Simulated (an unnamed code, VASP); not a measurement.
# HfTe2: VASP beside the unnamed code

Aim: how closely do two programs agree when they are given the same cell, functional and k mesh? Of the first pair: The structure shown is the start of the unnamed-code relaxation below; VASP solves that cell, so the two are compared at the walk's first step.

Method: plane waves, with VASP 6.6.1 beside it; PBE, in the unnamed code.

### Step 1. Set-up

The cell holds 3 atoms: 1 Hf and 2 Te. Cell: a = 3.976 Å, b = 3.976 Å, c = 30.489 Å, α = 90.0°, β = 90.0°, γ = 120.0°. Vacuum lies along c. The height across the vacuum is the one that the program set for its solve, not the one typed.

### Step 2. The unnamed code: relaxation, PBE

The unnamed code runs on its default PAW (the set named soft_2) files.

The two programs are compared at the cell with which this relaxation starts, whose forces are those of its first step.

input.yaml reads:

```yaml
crystal:
  lattice:
    - [3.976, 0.0, 0.0]
    - [-1.988, 3.4433170054, 0.0]
    - [0.0, 0.0, 19.344293448]
  atoms:
    - { symbol: Hf, position: [0.0, 0.0, 0.5] }
    - { symbol: Te, position: [0.3333333333, 0.6666666667, 0.586441344] }
    - { symbol: Te, position: [0.6666666667, 0.3333333333, 0.413558656] }
  periodic: [true, true, false]
kpoints:
  mp_grid: { grid: [6, 6, 1] }
hamiltonian:
  xc: pbe
scf:
  occupations: { method: fermi_dirac, width: 0.02 }
relax:
  f_tol: 0.01
  max_steps: 80
  cell: {}
```

Started as:

```console
> dft run input.yaml --threads 8 --pin off --max-ram 14745MiB --backend cpu --events-out ev --progress --plain --runs-dir out
```

Numbers of over 12 decimals in the logs are rounded to 6 here.

The program printed:

```text
Warning: crystal.periodic: the lattice vector that does not repeat stood 0.000° off the slab's normal, 19.344 Å along it as the deck builds it. The run solves the slab on a vector along the normal, 30.489 Å long, with every atom where it was (on the deck's vector they left 16.00 Å outside them, and the widest stretch free of ions among them is 1.67 Å). A fractional position that the run reports is one of the run's ce [...]
crystal.periodic: the lattice vector that does not repeat stood 0.000° off the slab's normal, 19.344 Å along it as the deck builds it. The run solves the slab on a vector along the normal, 30.489 Å long, with every atom where it was (on the deck's vector they left 16.00 Å outside them, and the widest stretch free of ions among them is 1.67 Å). A fractional position that the run reports is one of the run's cell, which [...]
Engine: dft, aarch64-unknown-linux-gnu
Pseudopotentials: kind: paw
Pseudopotential: Hf, paw, valence charge 26, recommended cutoff 420 eV (normal), Hf.paw
Pseudopotential: Te, paw, valence charge 16, recommended cutoff 420 eV (normal), Te.paw
Functional definition: PBE
  parameter kappa = 0.804
  parameter beta = 0.066725
  exchange = pbe_x(kappa = kappa, mu = beta*pi^2/3)
  correlation = pbe_c(beta = beta)
Crystal: 3 atoms, lattice volume = 417.408 Å³
Basis set: ecut = 420 eV, 8237 PW (Γ), exchange–correlation on 54×54×432 points (8 copies of the dense FFT grid, shifted against one another)
Bands: 35, of which v1, the nominal top of the filled ones, is band 29 counted from 1 (28 counted from 0)
Symmetry: 12 space group operations
Space group: P-3m1 (ITA 164), of the structure as read, at distance tolerance 7.5e-5 Å
k-points: 7 of 36
Non-local potential: Hf, projectors of the file, l = 0: 3, l = 1: 2, l = 2: 2, l = 3: 3
Non-local potential: Te, projectors of the file, l = 0: 2, l = 1: 2, l = 2: 2, l = 3: 2
PAW form: soft (Blöchl's): semilocal exchange-correlation on the pseudo side does not see the compensation charge
PAW one-centre angular grid: Hf, 590 points (default); XC on 64 Gauss nodes
PAW one-centre angular grid: Te, 590 points (default); XC on 64 Gauss nodes
Initial density: superposition of atomic densities (neutral atoms: chi_scale 0, normalization atom), corrected by the library's trained network
Initial wavefunctions: pseudopotential atomic-orbital guess
Functional: x = pbe(κ = 0.804, μ = 0.219515), c = pbe(β = 0.066725)
SCF iter   1: F=—  HF=-29683.615814 eV  |F-HF|=—  |Δ(HF+E_count)|=         —  Δρ=9.29e-4  dr2=8.86e-3  ethr=1.77e-3  ⟨swp⟩=14.1  Hψ=1488  notcnv=0
preconditioner: auto → LDOS  [insulator: Δε(μ)=0.121 eV  Ē_g=11.435 eV  σ=0.020 eV  W_gap=0.65  n_scr=60 (ndim 8)  ℏωp=10.0 eV  f_vac=0.765  D(μ)=1.96/eV (n_scr^D=8)  ε∞_Penn≈1.8  β→1.0]
[...]
SCF iter   5: F=—  HF=-29683.638656 eV  |F-HF|=—  |Δ(HF+E_count)|=   4.62e-5  Δρ=7.23e-5  dr2=2.41e-5  ethr=5.05e-7  ⟨swp⟩=3.0  Hψ=507  notcnv=0  defer=5
SCF iter   6: F=—  HF=-29683.638646 eV  |F-HF|=—  |Δ(HF+E_count)|=   1.04e-5  Δρ=3.42e-5  dr2=3.07e-6  ethr=4.15e-8  ⟨swp⟩=3.0  Hψ=573  notcnv=0  defer=5
SCF iter   7: F=—  HF=-29683.638647 eV  |F-HF|=—  |Δ(HF+E_count)|=   1.39e-6  Δρ=8.60e-6  dr2=4.11e-7  ethr=5.30e-9  ⟨swp⟩=3.0  Hψ=531  notcnv=0  defer=5
SCF iter   8: F=-29683.638647 eV  HF=-29683.638647 eV  |F-HF|=4.63e-8  |Δ(HF+E_count)|=   1.39e-7  Δρ=2.83e-6  dr2=3.61e-8  ethr=5.17e-10  ⟨swp⟩=7.0  Hψ=1066  notcnv=0
SCF 2 converged in 8 iterations: F = -29683.638647 eV  dr2 = 3.61e-8
  greatest PAW one-centre occupation: 0.998 electrons in one spin orbital (limit 2), on the Hf atom at site 0 (counted from 0), in its partial waves of l = 3
relax step   2: F+E_penalty+E_count = -29683.63864724 eV  Δ(F+E_penalty+E_count) = -2.005e-2 eV  max|allowed force component| = 8.057e-1 eV/Å  Δτ_max = 0.1949 Å  P = -1.637 N/m  Ω = 418.458 Å³  energy of the carried Pulay correction = -4.364e-5 eV  fix = [c, alpha, beta]  reactions: c -0.000 N/m  (8 SCF iters, dr2 threshold 3.00e-7 eV, accepted)
[...]
relax step   3: F+E_penalty+E_count = -29683.71641813 eV  Δ(F+E_penalty+E_count) = -7.777e-2 eV  max|allowed force component| = 4.991e-2 eV/Å  Δτ_max = 0.0876 Å  P = -0.253 N/m  Ω = 417.679 Å³  energy of the carried Pulay correction = -1.128e-5 eV  fix = [c, alpha, beta]  reactions: c -0.000 N/m  (7 SCF iters, dr2 threshold 3.00e-7 eV, accepted)
[...]
relax step   4: F+E_penalty+E_count = -29683.71704191 eV  Δ(F+E_penalty+E_count) = -6.238e-4 eV  max|allowed force component| = 5.580e-3 eV/Å  Δτ_max = 0.0035 Å  P = -0.040 N/m  Ω = 416.308 Å³  energy of the carried Pulay correction = +4.582e-5 eV  fix = [c, alpha, beta]  reactions: c -0.000 N/m  (5 SCF iters, dr2 threshold 1.56e-7 eV, accepted)
[...]
relax step   5: F+E_penalty+E_count = -29683.71699046 eV  Δ(F+E_penalty+E_count) = +5.145e-5 eV  max|allowed force component| = 5.635e-3 eV/Å  Δτ_max = 0.0000 Å  P = -0.041 N/m  Ω = 416.308 Å³  fix = [c, alpha, beta]  reactions: c -0.000 N/m  stress off target by 4.08e-2 N/m on what of the cell is left free  SCF on the basis re-selected at this cell (its energy is not comparable with the rows above)  (6 SCF iters)
basis re-selected at this cell: Δ(F+E_penalty+E_count) = +5.145e-5 eV, ΔP = -0.001 N/m vs the last step (what re-selecting the basis moved, of the pressure what is left beyond the Pulay correction that the steps carried, after the strain that the cell walked since its last selection, with what the two solves' SCF thresholds leave and, on support functions, any second-order correction that the steps lacked; it is no m [...]
SCF converged after 6 iterations
Free energy (F): -29683.716990 eV
Harris-Foulkes:  -29683.716990 eV  (|F-HF|=1.89e-10)
Internal energy: -29683.714823 eV  (E = F + TS)
E sigma→0 (E₀):  -29683.715907 eV
Entropy (-TS):   -0.002167 eV (-0.722 meV/atom)
Fermi energy:    -4.733299 eV
--- Per-component energies (eV) ---
  E_band       = -1572.494349
  E_kinetic    = 780.550701
  E_local      = -142380.002204  (includes V_loc(G=0)·N_el)
  E_nonlocal   = -1864.577381
  E_hartree    = 70849.396810
  E_xc         = -547.183455
  E_vxc        = -472.573186  (∫ρ·V_xc dr)
  E_paw        = -16251.473005  (= ΣΔE_a)
  E_vpaw       = 665.314941  (= ΣTr[D̂ρ^β])
  E_aug_tail   = -0.000401  (compensation charges beyond the density's cutoff)
  E_ewald      = 59729.574112
  E_smearing   = -0.002167  (= −TS)
  E_closure    = -0.000000  (closes the sum)
  Σ components = -29683.716990   (vs F -29683.716990, Δ=0.00e0)
--- Forces (eV/Å), atoms counted from 1 ---
  atom   1  Hf     0.00000000    -0.00000000     0.00000000
  atom   2  Te     0.00000000    -0.00000000     0.00563474
  atom   3  Te     0.00000000     0.00000000    -0.00563474
  max |Σ_I F_I| component: 1.05e-30 eV/Å
--- 2D stress c σ (N/m, compression-positive) ---
       -0.040772       0.000000       0.000000
        0.000000      -0.040772      -0.000000
        0.000000      -0.000000      -0.000000
  P = ½ c Tr σ = -0.0408 N/m
--- Relaxed structure (4 steps of the walk, 4 accepted, 1 SCFs on fresh bases) ---
  F+E_penalty+E_count = -29683.71699046 eV   max|allowed force component| = 5.635e-3 eV/Å   (the final SCF, on the basis selected at the relaxed cell)
  cell:  # Å, volume = 416.3080 Å³
    - [3.970758, 0, 0]
    - [-1.985379, 3.438777, 0]
    - [0, 0, 30.488587]
  atoms:
    - { symbol: Hf, position: [0, 0, 0.317238] }
    - { symbol: Te, position: [0.333333, 0.666667, 0.375491] }
    - { symbol: Te, position: [0.666667, 0.333333, 0.258986] }
```

Elapsed: 4.3 s, on 8 threads of Arm Neoverse V2, shared host; peak memory 0.87 GiB.

The column dr2 measures how far the density is from self-consistency, as an energy; F and HF (Harris–Foulkes) agree once it is small.

### Step 3. VASP: single point, PBE, start cell, pair 1

The same cell, functional, mesh and smearing now go to VASP, with its own data sets.

Lines of VASP's logs that name or quote its potential files are left out.

INCAR reads:

```
SYSTEM = HfTe2
PREC = Accurate
ENCUT = 400
EDIFF = 1E-06
NELM = 120
ISMEAR = -1
SIGMA = 0.02
LREAL = .FALSE.
ALGO = Normal
GGA = PE
NBANDS = 17
LASPH = .TRUE.
LORBIT = 11
LWAVE = .FALSE.
LCHARG = .FALSE.
ISIF = 2
LDIPOL = .TRUE.
IDIPOL = 3
DIPOL = 0.5 0.5 0.317
LVHAR = .TRUE.
GGA_COMPAT = .FALSE.
NELMDL = -8
```

POSCAR reads:

```
HfTe2
1.0
    3.9760000000      0.0000000000      0.0000000000
   -1.9880000000      3.4433170000      0.0000000000
    0.0000000000      0.0000000000     30.4885870000
Hf Te
1 2
Direct
    0.0000000000      0.0000000000      0.3172382833
    0.3333333333      0.6666666667      0.3720832815
    0.6666666667      0.3333333333      0.2623932851
```

KPOINTS reads:

```
Automatic mesh
0
Gamma
6 6 1
0 0 0
```

The projector-augmented-wave data sets are Hf_pv and Te (PBE family, release 64).

Started as:

```console
> mpirun -np 1 vasp_std
```

The program printed:

```text
[banner, memory and clock lines left out]
running    1 mpi-ranks, on    1 nodes
 distrk:  each k-point on    1 cores,    1 groups
 distr:  one band on    1 cores,    1 groups

 POSCAR found type information on POSCAR HfTe
 POSCAR found :  2 types and       3 ions
 LDA part: xc-table for (Slater+PW92), standard interpolation
 POSCAR, INCAR and KPOINTS ok, starting setup
 FFT: planning ... GRIDC
 FFT: planning ... GRID_SOFT
 FFT: planning ... GRID
 WAVECAR not read
 entering main loop
       N       E                     dE             d eps       ncg     rms          rms(c)
DAV:   1     0.890358546594E+02    0.89036E+02   -0.77454E+03   294   0.724E+02
DAV:   2    -0.103376204186E+02   -0.99373E+02   -0.97885E+02   318   0.142E+02
DAV:   3    -0.192703024538E+02   -0.89327E+01   -0.88678E+01   353   0.431E+01
DAV:   4    -0.195059167527E+02   -0.23561E+00   -0.23544E+00   379   0.777E+00
DAV:   5    -0.195085508811E+02   -0.26341E-02   -0.26336E-02   370   0.867E-01
DAV:   6    -0.195086317718E+02   -0.80891E-04   -0.80886E-04   380   0.109E-01
DAV:   7    -0.195086331952E+02   -0.14234E-05   -0.14234E-05   371   0.148E-02
DAV:   8    -0.195086332281E+02   -0.32874E-07   -0.33319E-07   284   0.196E-03    0.451E+01
DAV:   9    -0.186418959753E+02    0.86674E+00   -0.26108E+00   263   0.728E+00    0.316E+01
DAV:  10    -0.185972312202E+02    0.44665E-01   -0.12292E+00   288   0.583E+00    0.821E+00
DAV:  11    -0.185597649034E+02    0.37466E-01   -0.15242E-01   302   0.207E+00    0.995E-01
DAV:  12    -0.185562958405E+02    0.34691E-02   -0.23692E-02   336   0.791E-01    0.429E-01
DAV:  13    -0.185559599729E+02    0.33587E-03   -0.34365E-03   344   0.291E-01    0.212E-01
DAV:  14    -0.185557746287E+02    0.18534E-03   -0.19600E-04   394   0.732E-02    0.133E-01
[...]
DAV:  19    -0.185561254925E+02   -0.42244E-04   -0.50602E-06   303   0.757E-03    0.506E-03
DAV:  20    -0.185561910378E+02   -0.65545E-04   -0.26320E-06   279   0.487E-03    0.637E-03
DAV:  21    -0.185562065509E+02   -0.15513E-04   -0.30873E-07   267   0.174E-03    0.350E-03
DAV:  22    -0.185562230452E+02   -0.16494E-04   -0.94453E-07   225   0.210E-03    0.194E-03
DAV:  23    -0.185562270508E+02   -0.40056E-05   -0.71202E-08   235   0.703E-04    0.136E-03
DAV:  24    -0.185562325614E+02   -0.55106E-05   -0.20365E-07   209   0.818E-04    0.721E-04
DAV:  25    -0.185562338453E+02   -0.12839E-05   -0.19827E-08   228   0.344E-04    0.408E-04
DAV:  26    -0.185562346051E+02   -0.75980E-06   -0.77085E-09   217   0.242E-04
   1 F= -.18556235E+02 E0= -.18555027E+02  d E =-.241467E-02
```

Hardware: 1 MPI rank of AMD EPYC 9B14 (Zen 4), shared host.

(Continued in part 2 of 2.)

[Lines on the potential files, build, host, timing and source positions are cut from VASP's logs without a mark.]

[Logs are printed without paths, hosts, clocks, repeated set-up lines and the standing remarks that a program may print on its own settings, such as how far it seeks lower states.]

[Hosts, paths, dates, database ids (printed as entryN), source tags and the programs' standing remarks are cut or masked in the printed files.]

[VASP runs that did not converge can be left out without a line of their own.]
